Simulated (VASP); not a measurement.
# Zr2Tl4Pb2S7 (a cell with a defect) in VASP: a series of runs

One crystal, Zr2Tl4Pb2S7 (a cell with a defect), is run at these levels: PBE; tasks: single point.

Everything below comes from runs of VASP 6.6.1. Logs are shortened: lines on timing, memory, paths and dates and some standing lists are left out, and cuts for length are marked.

## Step 1: The crystal as given

The cell holds a defect, 15 atoms: a = 8.078 Å, b = 8.829 Å, c = 6.745 Å, α = 72.12°, β = 91.13°, γ = 118.37°.

The cell was built by a generator and needn't be a form met in nature.

## Step 2: Single point, PBE

INCAR reads:

```
SYSTEM = Zr2Tl4Pb2S7
  PREC = Accurate
  ENCUT = 520
  EDIFF = 1E-6
  ISMEAR = 0
  SIGMA = 0.1
  LREAL = Auto
  LASPH = .TRUE.
  NELM = 100
  ALGO = Fast
  ISIF = 2
  LWAVE = .FALSE.
  LCHARG = .TRUE.
  GGA = PE
  LELF = .TRUE.
  LVHAR = .TRUE.
  NBANDS = 86
```

KPOINTS reads:

```
regular mesh
0
G
  2 2 3
  0 0 0
```

POSCAR reads:

```
Zr2Tl4Pb2S7
1.0
   -0.0819050000      8.0771690000      0.0561090000
    7.8103390000     -4.1156380000     -0.0668620000
    2.2523800000     -0.0656010000     -6.3577210000
Pb Tl Zr S
2 4 2 7
Direct
    0.6243776380      0.0008851136      0.7539045869
    0.3852535418      0.9987190409      0.2534554188
    0.6274082570      0.5029688268      0.7597278566
    0.1243960445      0.5008118565      0.7319791880
    0.3779381271      0.5038993878      0.2253571696
    0.8770033637      0.4954435448      0.2751955355
    0.1215261611      0.0010245524      0.7428797533
    0.8702229843      0.9980084241      0.2516229482
    0.2017150761      0.1895342768      0.9954312859
    0.0091557169      0.8155377957      0.4931926440
    0.8032997443      0.8061086653      0.9966667785
    0.9859201476      0.1926121440      0.4945167554
    0.4511969914      0.2160699956      0.5317368189
    0.2369466840      0.7916671291      0.9620598944
    0.5485568155      0.7834083775      0.4703254080
```

Potentials or basis: VASP PAW PBE potentials, release 64 (Pb_d, Tl_d, Zr_sv, S).

Command:

```
$ cat potpaw_PBE.64/Pb_d/POTCAR potpaw_PBE.64/Tl_d/POTCAR potpaw_PBE.64/Zr_sv/POTCAR potpaw_PBE.64/S/POTCAR > POTCAR
$ mpirun -np 1 vasp_std > vasp.out
```

OUTCAR:

```text
SYSTEM = Zr2Tl4Pb2S7
   PREC = Accurate
   ENCUT = 520
   EDIFF = 1E-6
   ISMEAR = 0
   LREAL = Auto
   LASPH = .TRUE.
   NELM = 100
   ISIF = 2
   GGA = PE

 ion  position               nearest neighbor table
   1  0.624  0.001  0.754-  12 2.85  14 2.87  11 2.88  13 2.92  15 2.97   2 3.86   8 3.87   2 3.91
                             8 3.97   7 4.02   5 4.09   6 4.10
   2  0.385  0.999  0.253-  15 2.84  10 2.89   9 2.92  14 2.94  13 2.95   1 3.86   1 3.91   8 3.92
                             7 3.97   7 4.01   4 4.11
   3  0.627  0.503  0.760-  15 2.97  10 3.07  13 3.11   9 3.24  11 3.26   5 3.77   6 3.91   6 3.98
                             4 4.03   4 4.06   5 4.09
   4  0.124  0.501  0.732-   9 3.11  14 3.16  15 3.24  10 3.29  12 3.31   6 3.64   5 3.87   5 4.00
                             3 4.03   3 4.06   2 4.11
   5  0.378  0.504  0.225-  13 3.04  12 3.13  15 3.15  11 3.21  14 3.29   9 3.31   3 3.77   4 3.87
                             4 4.00   6 4.03   6 4.07   1 4.09   3 4.09
   6  0.877  0.495  0.275-  14 3.06  11 3.12  12 3.14  13 3.23  10 3.30   4 3.64   3 3.91   3 3.98
                             5 4.03   5 4.07   1 4.10
   7  0.122  0.001  0.743-  14 2.53  13 2.53  10 2.56  11 2.58   9 2.60  12 2.61   8 3.85   2 3.97
                             2 4.01   1 4.02
   8  0.870  0.998  0.252-  15 2.50  10 2.56  12 2.58  11 2.65   9 2.66   7 3.85   1 3.87   2 3.92
                             1 3.97
   9  0.202  0.190  0.995-   7 2.60   8 2.66   2 2.92   4 3.11   3 3.24   5 3.31
  10  0.009  0.816  0.493-   8 2.56   7 2.56   2 2.89   3 3.07   4 3.29   6 3.30
  11  0.803  0.806  0.997-   7 2.58   8 2.65   1 2.88   6 3.12   5 3.21   3 3.26
  12  0.986  0.193  0.495-   8 2.58   7 2.61   1 2.85   5 3.13   6 3.14   4 3.31
  13  0.451  0.216  0.532-   7 2.53   1 2.92   2 2.95   5 3.04   3 3.11   6 3.23
  14  0.237  0.792  0.962-   7 2.53   1 2.87   2 2.94   6 3.06   4 3.16   5 3.29
  15  0.549  0.783  0.470-   8 2.50   2 2.84   1 2.97   3 2.97   5 3.15   4 3.24

  LATTYP: Found a triclinic cell.
 ALAT       =     6.7452305720
 B/A-ratio  =     1.8478306030
 C/A-ratio  =     1.3817664663
 COS(alpha) =     0.0031753523
 COS(beta)  =     0.4328321514
 COS(gamma) =     0.7459482102

  Lattice vectors:

 A1 = (  -2.2523800000,   0.0656010000,   6.3577210000)
 A2 = (  -9.9808140000,  -3.8959300000,   6.3684740000)
 A3 = (   5.5579590000,  -4.0500370000,   6.2908590000)

Analysis of symmetry for initial positions (statically):
=====================================================================
 Subroutine PRICEL returns:
 Original cell was already a primitive cell.

 Routine SETGRP: Setting up the symmetry group for a
 triclinic supercell.

 Subroutine GETGRP returns: Found  1 space group operations
 (whereof  1 operations were pure point group operations)
 out of a pool of  2 trial point group operations.

The static configuration has the point symmetry C_1 .

Analysis of symmetry for dynamics (positions and initial velocities):
=====================================================================
 Subroutine PRICEL returns:
 Original cell was already a primitive cell.

 Routine SETGRP: Setting up the symmetry group for a
 triclinic supercell.

 Subroutine GETGRP returns: Found  1 space group operations
 (whereof  1 operations were pure point group operations)
 out of a pool of  2 trial point group operations.

The dynamic configuration has the point symmetry C_1 .

 Subroutine INISYM returns: Found  1 space group operations
 (whereof  1 operations are pure point group operations),
 and found     1 'primitive' translations

----------------------------------------------------------------------------------------

                                     Primitive cell

  volume of cell :     398.2117

  direct lattice vectors                    reciprocal lattice vectors
    -0.081905000  8.077169000  0.056109000     0.065697941  0.124319179  0.021992356
     7.810339000 -4.115638000 -0.066862000     0.128948245  0.000990303  0.045672889
     2.252380000 -0.065601000 -6.357721000    -0.000776299  0.001086743 -0.157575303

  length of vectors
     8.077779132  8.828609289  6.745230572     0.142320559  0.136801475  0.157580962

  position of ions in fractional coordinates (direct lattice)
     0.624377638  0.000885114  0.753904587
     0.385253542  0.998719041  0.253455419
[... 47 lines left out ...]
  Length of vectors
     0.071160280  0.068400737  0.052526987

  Shift w.r.t. Gamma in fractional coordinates (k-lattice)
     0.000000000  0.000000000  0.000000000

 Subroutine IBZKPT returns following result:
 ===========================================

 Found      8 irreducible k-points:

 Following reciprocal coordinates:
            Coordinates               Weight
  0.000000  0.000000  0.000000      1.000000
  0.500000  0.000000  0.000000      1.000000
  0.000000  0.500000  0.000000      1.000000
  0.500000  0.500000  0.000000      1.000000
  0.000000 -0.000000  0.333333      2.000000
  0.500000  0.000000  0.333333      2.000000
  0.000000  0.500000  0.333333      2.000000
  0.500000  0.500000  0.333333      2.000000
   k-points           NKPTS =      8   k-points in BZ     NKDIM =      8   number of bands    NBANDS=     86
   number of dos      NEDOS =    301   number of ions     NIONS =     15
   total plane-waves  NPLWV = 210000
   dimension x,y,z NGX =    60 NGY =   70 NGZ =   50
   dimension x,y,z NGXF=   120 NGYF=  140 NGZF=  100
   ions per type =               2   4   2   7
   NGX,Y,Z   is equivalent  to a cutoff of  12.35, 13.18, 12.32 a.u.
   NGXF,Y,Z  is equivalent  to a cutoff of  24.70, 26.36, 24.65 a.u.
 SYSTEM =  Zr2Tl4Pb2S7
   PREC   = accura    normal or accurate (medium, high low for compatibility)
   ISTART =      0    job   : 0-new  1-cont  2-samecut
   ICHARG =      2    charge: 1-file 2-atom 10-const
   ISPIN  =      1    spin polarized calculation?
   LNONCOLLINEAR =      F non collinear calculations
   LSORBIT =      F    spin-orbit coupling
   LASPH  =      T    aspherical Exc in radial PAW
   ENCUT  =  520.0 eV  38.22 Ry    6.18 a.u.  15.02 16.42 12.54*2*pi/ulx,y,z
   NELM   =    100;   NELMIN=  2; NELMDL= -5     # of ELM steps
   EDIFF  = 0.1E-05   stopping-criterion for ELM
   LREAL  =      T    real-space projection
   EDIFFG = 0.1E-04   stopping-criterion for IOM
   NSW    =      0    number of steps for IOM
   IBRION =     -1    ionic relax: 0-MD 1-quasi-New 2-CG
   NFREE  =      0    steps in history (QN), initial steepest desc. (CG)
   ISIF   =      2    stress and relaxation
   ISYM   =      2    0-nonsym 1-usesym 2-fastsym
   POTIM  = 0.5000    time-step for ionic-motion
   TEBEG  =    0.0;   TEEND  =   0.0 temperature during run
   PSTRESS=    0.0 pullay stress
   NELECT =     146.0000    total number of electrons
   NUPDOWN=      -1.0000    fix difference up-down
   EMIN   =  10.00;   EMAX   =-10.00  energy-range for DOS
   EFERMI =   0.00;   METHOD = LEGACY
   ISMEAR =     0;   SIGMA  =   0.10  broadening in eV -4-tet -1-fermi 0-gaus
   EFERMI_NEDOS =   21; number of points for ismear=-14 and -15
   IALGO  =     68    algorithm
   IMIX   =      4    mixing-type and parameters
     AMIX     =   0.40;   BMIX     =  1.00
     AMIX_MAG =   1.60;   BMIX_MAG =  1.00
  volume/ion in A,a.u.               =      26.55       179.15
  Fermi-wavevector in a.u.,A,eV,Ry     =   1.171713  2.214216 18.679580  1.372910
  Thomas-Fermi vector in A             =   2.308152
   LORBIT       =      0    0 simple, 1 ext, 2 COOP (PROOUT), +10 PAW based schemes
   GGA     = PE    functional components
   LHFCALC =     F    Hartree Fock is set to
   AEXX    =    0.0000 exact exchange contribution
   IVDW    =     0    specifies the selected vdW correction
   LEPSILON=     F    determine dielectric tensor
   LRPA    =     F    only Hartree local field effects (RPA)
 non-spin polarized calculation
 RMM-DIIS sequential band-by-band and
 Gauss-broadening in eV      SIGMA  =   0.10
  energy-cutoff  :      520.00
  volume of cell :      398.21
 maximum number of plane-waves:     10768
   NGX = 31   NGY = 33   NGZ = 25

 number of electron     145.9999998 magnetization

 Free energy of the ion-electron system (eV)
  ---------------------------------------------------
  ext. energy  EPLUGINS =         0.00000000
  ---------------------------------------------------
  free energy    TOTEN  =       -73.07518240 eV

  energy without entropy =      -73.06572945  energy(sigma->0) =      -73.07045592

 E-fermi :   5.9875     XC(G=0):  -9.5007

 val. band max:        5.9451184726   @ k =   0.5000   0.0000   0.0000
 cond. band min:       6.0353285615   @ k =   0.5000   0.0000   0.0000
 fundamental gap:      0.0902100888
 Fermi energy:         5.9875131256

 k-point     1 :       0.0000    0.0000    0.0000
  band No.  band energies     occupation
      1     -44.5358      2.00000
      2     -44.2848      2.00000
      3     -22.5747      2.00000
      4     -22.5500      2.00000
      5     -22.5157      2.00000
      6     -22.3354      2.00000
[... 693 lines left out ...]
     84       7.9704      0.00000
     85       8.1501      0.00000
 [bands above 85 left out]

------------------------ aborting loop because EDIFF is reached ----------------------------------------

  FORCE on cell =-STRESS in cart. coord.  units (eV):
  Direction    XX          YY          ZZ          XY          YZ          ZX
  --------------------------------------------------------------------------------------
  -------------------------------------------------------------------------------------
  Total        3.5425507      5.8766127      3.6780538     -0.2564884     -0.3071302      2.0723702
  in kB       14.2532069     23.6441432     14.7983940     -1.0319635     -1.2357171      8.3380377
  external PRESSURE =      17.5652480 kB  Pullay stress =       0.0000000 kB

 VOLUME and BASIS-vectors are now :
 -----------------------------------------------------------------------------
  energy-cutoff  :      520.00
  volume of cell :      398.21
      direct lattice vectors                 reciprocal lattice vectors
    -0.081905000  8.077169000  0.056109000     0.065697941  0.124319179  0.021992356
     7.810339000 -4.115638000 -0.066862000     0.128948245  0.000990303  0.045672889
     2.252380000 -0.065601000 -6.357721000    -0.000776299  0.001086743 -0.157575303

 POSITION                                       TOTAL-FORCE (eV/Angst)
 -----------------------------------------------------------------------------------
      1.65385      4.99010     -4.75814         0.456288     -0.258530     -0.492574
      8.33966     -1.01524     -1.65656         0.283435      0.240507      0.632554
      5.58817      2.94781     -4.82856        -0.235244      0.154957     -0.217154
      5.55002     -1.10441     -4.68022        -0.101422     -0.149183     -0.204725
      4.41226      0.96402     -1.44524        -0.033065      0.023709     -0.001220
      4.41760      5.02659     -1.73353        -0.093375     -0.098503      0.264058
      1.67130      0.92864     -4.71627         0.199242      0.155165     -0.247445
      8.29026      2.90499     -1.61765        -0.524773      1.131078     -0.283444
      3.70590      0.78393     -6.33003         0.234079     -0.521260     -0.017701
      7.47973     -3.31486     -3.18960        -0.208111     -0.389687      0.229663
      8.47506      3.10535     -6.34535         0.071077     -0.296813     -0.440507
      2.53745      7.13828     -3.10156         0.052884     -0.121353      0.538717
      2.84830      2.72025     -3.36977         0.155359      0.016771      0.158103
      8.33071     -1.40747     -6.15615        -0.203937      0.025219     -0.145922
      7.13311      1.17571     -3.01180        -0.052437      0.087923      0.227597
 -----------------------------------------------------------------------------------
    total drift:                               -0.014744      0.011784     -0.027042

  FREE ENERGIE OF THE ION-ELECTRON SYSTEM (eV)
  ---------------------------------------------------
  free  energy   TOTEN  =       -73.0751823959 eV

  energy  without entropy=      -73.0657294526  energy(sigma->0) =      -73.07045592
```

It took 28 min on 1 thread of Intel Xeon Platinum 8259CL at 2.50GHz (Skylake/Cascade Lake), shared host; peak memory 0.6 GiB.

Results:

| Property | Result |
| --- | --- |
| Free energy | -73.0752 eV |
| Pressure | 1.8 GPa |
| Largest force | 1.279 eV/Å |
| Band gap on the k mesh | 0.09 eV, direct |

Forces on the atoms (eV/Å):
```
Pb   0.456 -0.259 -0.493
Pb   0.283  0.241  0.633
Tl  -0.235  0.155 -0.217
Tl  -0.101 -0.149 -0.205
Tl  -0.033  0.024 -0.001
Tl  -0.093 -0.099  0.264
Zr   0.199  0.155 -0.247
Zr  -0.525  1.131 -0.283
S    0.234 -0.521 -0.018
S   -0.208 -0.390  0.230
S    0.071 -0.297 -0.441
S    0.053 -0.121  0.539
S    0.155  0.017  0.158
S   -0.204  0.025 -0.146
S   -0.052  0.088  0.228
```

Caveat: the k mesh is coarse (spacing up to 0.45 Å⁻¹), so the values aren't converged; spin-orbit coupling is left out, which as a rule narrows the gap of such compounds by several tenths of an eV.

## Step 3: Single point, PBE

INCAR reads:

```
ALGO = Fast ; EDIFF = 1E-6
ENCUT = 520 ; GGA = PE
ISIF = 2 ; ISMEAR = 0
LASPH = T ; LCHARG = F
LREAL = Auto ; LWAVE = F
NBANDS = 86 ; NELM = 100
PREC = Accurate ; SIGMA = 0.1
```

KPOINTS reads:

```
k-points
0
Gamma
  2 2 3
```

POSCAR reads:

```
Zr2Tl4Pb2S7
1.0
   -0.0819050000      8.0771690000      0.0561090000
    7.8103390000     -4.1156380000     -0.0668620000
    2.2523800000     -0.0656010000     -6.3577210000
Pb Tl Zr S
2 4 2 7
Direct
    0.6234748284      0.0000480299      0.7586604284
    0.3862071183      0.9998934710      0.2505693185
    0.6274319454      0.5041605222      0.7599069538
    0.1229014789      0.4996375795      0.7325590587
    0.3795812072      0.5043236782      0.2236530719
    0.8774206974      0.4948670253      0.2754184084
    0.1214805544      0.0004039474      0.7450110100
    0.8750233413      0.9956004937      0.2512184546
    0.1964398810      0.1882726401      0.9959617228
    0.0034540138      0.8170875110      0.4904840423
    0.8029046051      0.8041141910      1.0045314180
    0.9796872630      0.1939489723      0.4840449048
    0.4579504280      0.2234865229      0.5240221118
    0.2363895810      0.7956156248      0.9599045210
    0.5423505355      0.7797103766      0.4725884874
```

Potentials or basis: VASP PAW PBE potentials, release 64 (Pb_d, Tl_d, Zr_sv, S).

Command:

```
$ cat potpaw_PBE.64/Pb_d/POTCAR potpaw_PBE.64/Tl_d/POTCAR potpaw_PBE.64/Zr_sv/POTCAR potpaw_PBE.64/S/POTCAR > POTCAR
$ mpirun -np 1 vasp_std > vasp.out
```

Run time: 23 min. Hardware: 1 thread of Intel Xeon Platinum 8259CL at 2.50GHz (Skylake/Cascade Lake), shared host; peak memory 0.61 GiB.

The run converged. Its results:

* Free energy: -73.1782 eV
* Pressure: 1.7 GPa
* Largest force: 0.717 eV/Å
* Band gap on the k mesh: 0.15 eV, direct

Forces on the atoms (eV/Å):
```
Pb   0.467 -0.215 -0.341
Pb   0.293  0.423  0.499
Tl  -0.245  0.113 -0.209
Tl  -0.074 -0.139 -0.147
Tl  -0.012 -0.014 -0.035
Tl  -0.115 -0.123  0.252
Zr   0.387 -0.008  0.057
Zr  -0.407  0.319 -0.327
S    0.278 -0.335  0.197
S   -0.311  0.072 -0.142
S   -0.062 -0.193  0.016
S    0.150  0.152  0.124
S   -0.100 -0.236 -0.166
S   -0.267  0.027 -0.096
S    0.019  0.159  0.318
```

Stress tensor (GPa, compression positive):
```
 1.69 -0.36  0.56
-0.36  2.21 -0.43
 0.56 -0.43  1.32
```

Levels at points of the mesh, in eV from the valence-band top:
| k point | band 70 | band 71 | band 72 | band 73 | band 74 | band 75 | band 76 | band 77 |
| --- | --- | --- | --- | --- | --- | --- | --- | --- |
| (0.00, 0.00, 0.00) | -2.35 | -2.18 | -1.94 | -0.56 | 0.17 | 0.41 | 0.59 | 0.81 |
| (0.50, 0.00, 0.00) | -1.96 | -1.70 | -1.27 | 0.00 | 0.15 | 0.63 | 0.66 | 0.86 |
| (0.00, 0.50, 0.00) | -2.16 | -2.07 | -1.21 | -0.18 | 0.29 | 0.54 | 0.71 | 0.81 |
| (0.50, 0.50, 0.00) | -2.03 | -2.00 | -1.35 | -0.27 | 0.32 | 0.39 | 0.65 | 0.83 |

Caveat: the k mesh is coarse (spacing up to 0.45 Å⁻¹), so the values aren't converged; spin-orbit coupling is left out, which as a rule narrows the gap of such compounds by several tenths of an eV.

## Step 4: Single point, PBE

INCAR reads:

```
SYSTEM = Zr2Tl4Pb2S7
PREC = Accurate
ENCUT = 520
EDIFF = 1E-6
ISMEAR = 0
SIGMA = 0.1
LREAL = Auto
LASPH = .True.
NELM = 100
ALGO = Fast
ISIF = 2
LWAVE = .False.
LCHARG = .False.
GGA = PE
NBANDS = 86
```

KPOINTS reads:

```
regular mesh
0
Gamma
  2 2 3
  0 0 0
```

POSCAR reads:

```
Zr2Tl4Pb2S7
1.0
   -0.0819050000      8.0771690000      0.0561090000
    7.8103390000     -4.1156380000     -0.0668620000
    2.2523800000     -0.0656010000     -6.3577210000
Pb Tl Zr S
2 4 2 7
Direct
    0.6226293062     -0.0003563501      0.7633990126
    0.3877289286      1.0014480517      0.2473197963
    0.6273999494      0.5049050367      0.7603400374
    0.1213416586      0.4984382790      0.7332748290
    0.3810423944      0.5046799960      0.2221558627
    0.8776605757      0.4943165464      0.2752981240
    0.1218798167      0.0007545068      0.7467965497
    0.8795004449      0.9922741234      0.2517284823
    0.1906619541      0.1893558796      0.9948563548
   -0.0024544408      0.8160906517      0.4892359748
    0.8011093561      0.8019033380      1.0115974866
    0.9755960224      0.1964393900      0.4734764842
    0.4621304477      0.2292078822      0.5183008785
    0.2350538191      0.7972269325      0.9587500690
    0.5381356039      0.7771829450      0.4721506723
```

Command:

```
$ cat potpaw_PBE.64/Pb_d/POTCAR potpaw_PBE.64/Tl_d/POTCAR potpaw_PBE.64/Zr_sv/POTCAR potpaw_PBE.64/S/POTCAR > POTCAR
$ mpirun -np 1 vasp_std > vasp.out
```

It took 30 min on 1 thread of Intel Xeon Platinum 8259CL at 2.50GHz (Skylake/Cascade Lake), shared host; peak memory 0.6 GiB.

Results (log left out):

```yaml
Free_energy: -73.1560 eV
Pressure: 1.9 GPa
Largest_force: 0.950 eV/Å
Band_gap_on_the_k_mesh: 0.15 eV, indirect (least direct gap 0.24 eV)
```

Forces in eV/Å, atoms in the order of the input:
```
Pb   0.473 -0.159 -0.190
Pb   0.297  0.528  0.388
Tl  -0.256  0.065 -0.206
Tl  -0.042 -0.136 -0.082
Tl   0.011 -0.057 -0.058
Tl  -0.129 -0.144  0.242
Zr   0.447 -0.179  0.253
Zr  -0.158 -0.522 -0.247
S    0.255 -0.054  0.405
S   -0.398  0.610 -0.610
S   -0.214 -0.064  0.463
S    0.205  0.312 -0.234
S   -0.283 -0.368 -0.400
S   -0.256  0.018 -0.036
S    0.048  0.150  0.313
```

Stress tensor (GPa, compression positive):
```
 1.97 -0.56  0.45
-0.56  2.32 -0.70
 0.45 -0.70  1.36
```

Levels at points of the mesh, in eV from the valence-band top:
| k point | band 71 | band 72 | band 73 | band 74 | band 75 | band 76 |
| --- | --- | --- | --- | --- | --- | --- |
| (0.00, 0.00, 0.00) | -2.23 | -1.98 | -0.56 | 0.15 | 0.44 | 0.54 |
| (0.50, 0.00, 0.00) | -1.77 | -1.33 | 0.00 | 0.24 | 0.58 | 0.65 |
| (0.00, 0.50, 0.00) | -2.11 | -1.26 | -0.20 | 0.36 | 0.56 | 0.66 |
| (0.50, 0.50, 0.00) | -2.08 | -1.42 | -0.24 | 0.39 | 0.40 | 0.57 |

Caveat: the k mesh is coarse (spacing up to 0.45 Å⁻¹), so the values aren't converged; spin-orbit coupling is left out, which as a rule narrows the gap of such compounds by several tenths of an eV.
